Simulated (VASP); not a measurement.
Calculation: modified Becke-Johnson potential (mBJ), VASP's LDA PAW potentials (set 64) (plane waves; VASP 6.6.1).

A VASP calculation is set up with these files.

**INCAR**
```
SYSTEM = GaN
PREC = Accurate
ENCUT = 520
EDIFF = 1E-6
NELM = 200
ALGO = Normal
LREAL = .FALSE.
LASPH = .TRUE.
ISMEAR = 0
SIGMA = 0.05
METAGGA = MBJ
LMIXTAU = .TRUE.
LMAXMIX = 4
LWAVE = .FALSE.
LCHARG = .FALSE.
LORBIT = 11
ISIF = 0
```

File POSCAR:
```
GaN
1.0
  3.2200980642   0.0000000000   0.0000000000
  0.0000000000   3.2200980642   0.0000000000
  0.0000000000   0.0000000000   4.3589940034
Ga N
2 2
Cart
  0.0000000000   0.0000000000   0.0000000000
  1.6100490321   1.6100490321   2.1794970017
  1.6100490321   0.0000000000   1.0897485009
  0.0000000000   1.6100490321   3.2692455026
```

**KPOINTS_OPT**
```
k-points along high-symmetry lines
15
Line-mode
Reciprocal
  0.000000   0.000000   0.000000 ! GAMMA
  0.500000   0.500000   0.000000 ! S

  0.000000   0.000000   0.000000 ! GAMMA
  0.000000   0.000000   0.500000 ! Z

  0.000000   0.000000   0.000000 ! GAMMA
  0.500000   0.000000   0.000000 ! X

  0.000000   0.000000   0.000000 ! GAMMA
  0.000000   0.500000   0.000000 ! Y

  0.000000   0.000000   0.000000 ! GAMMA
  0.500000   0.000000   0.500000 ! U

  0.000000   0.000000   0.000000 ! GAMMA
  0.000000   0.500000   0.500000 ! T

  0.500000   0.500000   0.000000 ! S
  0.500000   0.500000   0.500000 ! R

  0.000000   0.000000   0.500000 ! Z
  0.500000   0.500000   0.500000 ! R
```

File KPOINTS:
```
Automatic
0
G
  7 7 5
0 0 0
```

POTCAR, in this order: Ga_d N (LDA.64 set). Program: vasp_std. Read from the step before: WAVECAR.

The run wrote:

File OUTCAR:
```
 ion  position               nearest neighbor table
   1  0.000  0.000  0.000-   3 1.94   4 1.94   4 1.94   3 1.94
   2  0.500  0.500  0.500-   3 1.94   4 1.94   3 1.94   4 1.94
   3  0.500  0.000  0.250-   1 1.94   2 1.94   2 1.94   1 1.94
   4  0.000  0.500  0.750-   1 1.94   2 1.94   1 1.94   2 1.94
  LATTYP: Found a simple tetragonal cell.
 ALAT       =     3.2200980642
 C/A-ratio  =     1.3536836197
 Subroutine PRICEL returns following result:
  LATTYP: Found a body centered tetragonal cell.
 ALAT       =     3.2200980642
 C/A-ratio  =     1.3536836197
 Subroutine GETGRP returns: Found  8 space group operations
The static configuration has the point symmetry D_2d.
The dynamic configuration has the point symmetry D_2d.
 Subroutine INISYM returns: Found  8 space group operations
 Subroutine IBZKPT returns following result:
 Found     30 irreducible k-points:

 Following reciprocal coordinates:
            Coordinates               Weight
  0.000000  0.000000  0.000000      1.000000
  0.142857  0.000000  0.000000      4.000000
  0.285714  0.000000  0.000000      4.000000
  0.428571  0.000000  0.000000      4.000000
...
```

File OSZICAR:
```
       N       E                     dE             d eps       ncg     rms          rms(c)
DAV:   1    -0.627303655051E+02   -0.62730E+02   -0.63998E+00  1712   0.421E+01    0.198E+00
DAV:   2    -0.633620627560E+02   -0.63170E+00   -0.49599E+00  1728   0.321E+01    0.345E+00
DAV:   3    -0.640591466849E+02   -0.69708E+00   -0.51366E-01  1526   0.635E+00    0.396E+00
DAV:   4    -0.629198132557E+02    0.11393E+01   -0.26295E-01  1788   0.654E+00    0.298E+00
DAV:   5    -0.607899271155E+02    0.21299E+01   -0.47780E-01  1766   0.476E+00    0.105E+00
DAV:   6    -0.600852737908E+02    0.70465E+00   -0.25754E-02  1926   0.205E+00    0.724E-01
DAV:   7    -0.596630479794E+02    0.42223E+00   -0.61043E-02  1440   0.192E+00    0.498E-01
DAV:   8    -0.595945307405E+02    0.68517E-01   -0.32600E-03  1696   0.597E-01    0.471E-01
DAV:   9    -0.595903076686E+02    0.42231E-02   -0.22175E-04  1586   0.191E-01    0.481E-01
DAV:  10    -0.595624563407E+02    0.27851E-01   -0.86135E-04  1922   0.607E-01    0.471E-01
DAV:  11    -0.586824995741E+02    0.87996E+00   -0.51138E-02  1620   0.250E+00    0.452E-01
DAV:  12    -0.588397824732E+02   -0.15728E+00   -0.52797E-03  1962   0.146E+00    0.207E-01
DAV:  13    -0.588383186325E+02    0.14638E-02   -0.23151E-04  1574   0.138E-01    0.188E-01
DAV:  14    -0.589344775083E+02   -0.96159E-01   -0.13947E-04  1420   0.129E-01    0.145E-01
DAV:  15    -0.589571876779E+02   -0.22710E-01   -0.21915E-04  1394   0.152E-01    0.120E-01
DAV:  16    -0.589585401697E+02   -0.13525E-02   -0.13286E-04  2100   0.145E-01    0.750E-02
DAV:  17    -0.589342933099E+02    0.24247E-01   -0.50497E-05  1572   0.925E-02    0.516E-02
DAV:  18    -0.589354420279E+02   -0.11487E-02   -0.26140E-05  1928   0.474E-02    0.300E-02
DAV:  19    -0.589126962196E+02    0.22746E-01   -0.42621E-05  1736   0.574E-02    0.132E-02
DAV:  20    -0.589132993946E+02   -0.60318E-03   -0.14310E-05  1684   0.307E-02    0.739E-03
DAV:  21    -0.589056041624E+02    0.76952E-02   -0.35180E-06  1244   0.296E-02    0.688E-03
DAV:  22    -0.589028557310E+02    0.27484E-02   -0.14679E-06  1038   0.224E-02    0.334E-03
DAV:  23    -0.589046630564E+02   -0.18073E-02   -0.66362E-07   678   0.916E-03    0.307E-04
DAV:  24    -0.589046048952E+02    0.58161E-04   -0.18202E-07   678   0.539E-03    0.203E-04
DAV:  25    -0.589048526464E+02   -0.24775E-03   -0.45915E-08   678   0.272E-03    0.226E-04
DAV:  26    -0.589048216334E+02    0.31013E-04   -0.23485E-08   678   0.177E-03    0.149E-04
DAV:  27    -0.589047730120E+02    0.48621E-04   -0.10196E-08   678   0.108E-03    0.975E-05
DAV:  28    -0.589047555970E+02    0.17415E-04   -0.64421E-09   678   0.698E-04    0.674E-05
DAV:  29    -0.589047164829E+02    0.39114E-04   -0.25703E-09   678   0.520E-04    0.491E-05
DAV:  30    -0.589047459620E+02   -0.29479E-04   -0.17064E-09   678   0.329E-04    0.536E-05
DAV:  31    -0.589046431089E+02    0.10285E-03   -0.10544E-09   678   0.396E-04    0.867E-05
DAV:  32    -0.589046661301E+02   -0.23021E-04   -0.71382E-10   678   0.327E-04    0.342E-05
DAV:  33    -0.589046771062E+02   -0.10976E-04   -0.34097E-10   678   0.147E-04    0.116E-05
DAV:  34    -0.589046742673E+02    0.28389E-05   -0.17757E-10   678   0.895E-05    0.104E-05
DAV:  35    -0.589046684398E+02    0.58276E-05   -0.83081E-11   678   0.857E-05    0.139E-05
DAV:  36    -0.589046719330E+02   -0.34932E-05   -0.50330E-11   678   0.528E-05    0.487E-06
DAV:  37    -0.589046718106E+02    0.12242E-06   -0.30482E-11   678   0.402E-05
   1 F= -.58904672E+02 E0= -.58904672E+02  d E =-.363001E-16
       N       E                     dE             ncg
       N       E                     dE             ncg
       N       E                     dE             ncg
       N       E                     dE             ncg
```

### OUTCAR
```
------------------------ aborting loop because EDIFF is reached ----------------------------------------
  volume of cell :       45.20
      direct lattice vectors                 reciprocal lattice vectors
     3.220098064  0.000000000  0.000000000     0.310549549  0.000000000  0.000000000
     0.000000000  3.220098064  0.000000000     0.000000000  0.310549549  0.000000000
     0.000000000  0.000000000  4.358994003     0.000000000  0.000000000  0.229410731
  FREE ENERGIE OF THE ION-ELECTRON SYSTEM (eV)
  ---------------------------------------------------
  free  energy   TOTEN  =       -58.9046718106 eV

  energy  without entropy=      -58.9046718106  energy(sigma->0) =      -58.90467181

     CMBJ =    1.0000

     CMBJA=   -0.0120

     CMBJB=    1.0230

     CMBJE=    0.5000

    CMBJ =    1.3356

 total charge

# of ion       s       p       d       tot
------------------------------------------
    1        0.641   0.708  10.195  11.543
    2        0.641   0.708  10.195  11.543
    3        1.285   2.572   0.000   3.857
    4        1.285   2.572   0.000   3.857
--------------------------------------------------
tot          3.851   6.560  20.390  30.801
```
(Selected blocks of OUTCAR.)

OUTCAR:
```
 val. band max:        6.0761845356   @ k =   0.0000   0.0000   0.0000

 cond. band min:       8.8930405695   @ k =   0.0000   0.0000   0.0000


 Fermi energy:         6.3444444659

 k-point     1 :       0.0000    0.0000    0.0000
  band No.  band energies     occupation
      1     -10.4448      2.00000
      2      -9.3714      2.00000
      3      -7.4094      2.00000
      4      -7.4094      2.00000
      5      -7.3777      2.00000
      6      -7.2003      2.00000
      7      -7.1055      2.00000
      8      -7.1055      2.00000
      9      -6.9696      2.00000
     10      -6.9670      2.00000
     11      -6.8834      2.00000
     12      -5.6043      2.00000
     13       0.6374      2.00000
     14       3.2022      2.00000
     15       3.2022      2.00000
     16       5.8977      2.00000
     17       5.8977      2.00000
     18       6.0762      2.00000
     19       8.8930      0.00000
     20      10.4250      0.00000
     21      13.6749      0.00000
     22      17.7512      0.00000

 k-point     2 :       0.1429    0.0000    0.0000
  band No.  band energies     occupation
      1     -10.3189      2.00000
      2      -9.3754      2.00000
      3      -7.3940      2.00000
      4      -7.3563      2.00000
      5      -7.3478      2.00000
      6      -7.1961      2.00000
      7      -7.1205      2.00000
      8      -7.1126      2.00000
      9      -6.9745      2.00000
     10      -6.9667      2.00000
     11      -6.8982      2.00000
     12      -5.5481      2.00000
     13       0.7247      2.00000
     14       2.5919      2.00000
     15       3.3778      2.00000
     16       4.8475      2.00000
     17       5.7592      2.00000
     18       5.8266      2.00000
     19       9.8206      0.00000
     20      11.0875      0.00000
     21      14.2756      0.00000
     22      17.2207      0.00000

 k-point     3 :       0.2857    0.0000    0.0000
  band No.  band energies     occupation
      1     -10.0110      2.00000
...
```

mBJ is a potential without an energy functional, so only the levels count.

The compound is GaN in the zinc blende structure, a metastable form; wurtzite is the usual one. This cell is a film held at an in-plane strain of +2 % and +2 %.
